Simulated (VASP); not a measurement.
Input:

```
CELL_PARAMETERS angstrom
      1.54558    -2.67701     0.00000
      1.54558     2.67701     0.00000
      0.00000     0.00000     5.07586
ATOMIC_POSITIONS crystal
  Si 0.66667 0.33333 0.49958
  Si 0.33333 0.66667 0.99958
  C  0.66667 0.33333 0.87542
  C  0.33333 0.66667 0.37542
```

These are PBE GGA, VASP's PBE PAW potentials (set 64) (plane waves; VASP) values and carry that method's errors. Numerical set-up: 600 eV cut-off, 12×12×6 Γ-centred mesh, Gaussian smearing of 0.050 eV, potentials Si C.

Each row applies one change to this cell, which was relaxed at other settings and keeps the small stress of the first row; at a fixed cut-off the stress holds a Pulay part, so it need not integrate to ΔE exactly. Stress is in GPa, positive when the cell is compressed; gaps are those on the k-mesh, and 0.00 means metallic.

```json
[
 {"change": "none", "ΔE (meV/atom)": "0.0", "σxx": "-0.04", "σyy": "-0.04", "σzz": "-0.34", "largest shear component, with its sign (GPa)": "0.00", "gap (eV)": "2.30"},
 {"change": "biaxial strain of +0.5 % in the xy plane with the ions relaxed", "ΔE (meV/atom)": "0.9", "σxx": "-2.96", "σyy": "-2.96", "σzz": "-0.79", "largest shear component, with its sign (GPa)": "0.00", "gap (eV)": "2.35"},
 {"change": "biaxial strain of -0.5 % in the xy plane with the ions relaxed", "ΔE (meV/atom)": "1.1", "σxx": "2.99", "σyy": "2.99", "σzz": "0.19", "largest shear component, with its sign (GPa)": "0.00", "gap (eV)": "2.24"},
 {"change": "biaxial strain of +1.0 % in the xy plane with the ions relaxed", "ΔE (meV/atom)": "3.7", "σxx": "-5.73", "σyy": "-5.73", "σzz": "-1.23", "largest shear component, with its sign (GPa)": "0.00", "gap (eV)": "2.40"},
 {"change": "biaxial strain of -1.0 % in the xy plane with the ions relaxed", "ΔE (meV/atom)": "4.1", "σxx": "6.17", "σyy": "6.17", "σzz": "0.72", "largest shear component, with its sign (GPa)": "0.00", "gap (eV)": "2.18"},
 {"change": "biaxial strain of +1.5 % in the xy plane with the ions relaxed", "ΔE (meV/atom)": "8.3", "σxx": "-8.38", "σyy": "-8.38", "σzz": "-1.64", "largest shear component, with its sign (GPa)": "0.00", "gap (eV)": "2.44"},
 {"change": "biaxial strain of -1.5 % in the xy plane with the ions relaxed", "ΔE (meV/atom)": "(withheld)", "σxx": "(withheld)", "σyy": "(withheld)", "σzz": "(withheld)", "largest shear component, with its sign (GPa)": "(withheld)", "gap (eV)": "(withheld)"},
 {"change": "biaxial strain of +2.0 % in the xy plane with the ions relaxed", "ΔE (meV/atom)": "14.6", "σxx": "-10.90", "σyy": "-10.90", "σzz": "-2.02", "largest shear component, with its sign (GPa)": "0.00", "gap (eV)": "2.46"},
 {"change": "biaxial strain of -2.0 % in the xy plane with the ions relaxed", "ΔE (meV/atom)": "(withheld)", "σxx": "(withheld)", "σyy": "(withheld)", "σzz": "(withheld)", "largest shear component, with its sign (GPa)": "(withheld)", "gap (eV)": "(withheld)"},
 {"change": "biaxial strain of +2.5 % in the xy plane with the ions relaxed", "ΔE (meV/atom)": "22.6", "σxx": "-13.31", "σyy": "-13.31", "σzz": "-2.38", "largest shear component, with its sign (GPa)": "0.00", "gap (eV)": "2.46"},
 {"change": "biaxial strain of -2.5 % in the xy plane with the ions relaxed", "ΔE (meV/atom)": "26.2", "σxx": "16.56", "σyy": "16.56", "σzz": "2.55", "largest shear component, with its sign (GPa)": "0.00", "gap (eV)": "1.99"},
 {"change": "biaxial strain of +3.0 % in the xy plane with the ions relaxed", "ΔE (meV/atom)": "32.3", "σxx": "-15.59", "σyy": "-15.59", "σzz": "-2.71", "largest shear component, with its sign (GPa)": "0.00", "gap (eV)": "2.39"},
 {"change": "biaxial strain of -3.0 % in the xy plane with the ions relaxed", "ΔE (meV/atom)": "38.0", "σxx": "20.32", "σyy": "20.32", "σzz": "3.24", "largest shear component, with its sign (GPa)": "0.00", "gap (eV)": "1.92"}
]
```

Q: Some entries are withheld; supply them.

A: 
- biaxial strain of -1.5 % in the xy plane with the ions relaxed, ΔE (meV/atom): 9.3
- biaxial strain of -1.5 % in the xy plane with the ions relaxed, σxx: 9.49
- biaxial strain of -1.5 % in the xy plane with the ions relaxed, σyy: 9.49
- biaxial strain of -1.5 % in the xy plane with the ions relaxed, σzz: 1.29
- biaxial strain of -1.5 % in the xy plane with the ions relaxed, largest shear component, with its sign (GPa): 0.00
- biaxial strain of -1.5 % in the xy plane with the ions relaxed, gap (eV): 2.12
- biaxial strain of -2.0 % in the xy plane with the ions relaxed, ΔE (meV/atom): 16.6
- biaxial strain of -2.0 % in the xy plane with the ions relaxed, σxx: 12.95
- biaxial strain of -2.0 % in the xy plane with the ions relaxed, σyy: 12.95
- biaxial strain of -2.0 % in the xy plane with the ions relaxed, σzz: 1.90
- biaxial strain of -2.0 % in the xy plane with the ions relaxed, largest shear component, with its sign (GPa): 0.00
- biaxial strain of -2.0 % in the xy plane with the ions relaxed, gap (eV): 2.06

Failed runs are left out, and for metals the shear rows, which the mesh's noise covers.

The compound is SiC in the wurtzite structure, the rare 2H polytype.
